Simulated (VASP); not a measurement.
```xyz
4
Lattice="3.5036 0.0000 0.0000 0.0000 3.5036 0.0000 0.0000 0.0000 3.5036" Properties=species:S:1:pos:R:3 pbc="T T T"
Si     0.0000     0.0000     0.0000
Ni     0.0000     1.7518     1.7518
Ni     1.7518     0.0000     1.7518
Ni     1.7518     1.7518     0.0000
```

These are PBE GGA, VASP's PBE PAW potentials (set 64) (plane waves; VASP 6.6.1) values and carry that method's errors. Settings: 480 eV cut-off, 8×8×8 Γ-centred mesh, first-order Methfessel-Paxton smearing of 0.10 eV, potentials Si Ni.

Each row applies one change to this cell, which was relaxed at other settings and keeps the small stress of the first row; at a fixed cut-off the stress holds a Pulay part, so it need not integrate to ΔE exactly. Stress is in GPa, positive when the cell is compressed.

```csv
change,ΔE (meV/atom),σxx,σyy,σzz,"largest shear component, with its sign (GPa)",largest force (eV/Å)
none,0.0,0.47,0.47,0.47,0.00,0.000
isotropic strain of +1.0 %,5.2,-5.47,-5.47,-5.47,0.00,0.000
atom 4 (Ni) moved by 0.025 Å along y,0.7,0.49,0.51,0.52,0.00,0.220
atom 4 (Ni) moved by 0.200 Å along z,63.2,3.21,3.21,3.43,0.00,2.552
atom 3 (Ni) moved by 0.100 Å along y,15.7,1.14,1.22,1.14,0.00,1.259
biaxial strain of +4.0 % in the xz plane,42.7,-14.81,-10.42,-14.81,0.00,0.000
uniaxial strain of +3.0 % along y,8.2,-3.86,-8.29,-3.86,0.00,0.000
biaxial strain of -2.0 % in the xz plane,15.1,11.25,7.60,11.25,0.00,0.000
```

Failed runs are left out, and for metals the shear rows, which the mesh's noise covers.

The compound is Ni3Si in the L1_2 structure. The run is not spin-polarised, so no magnetic state was tried.
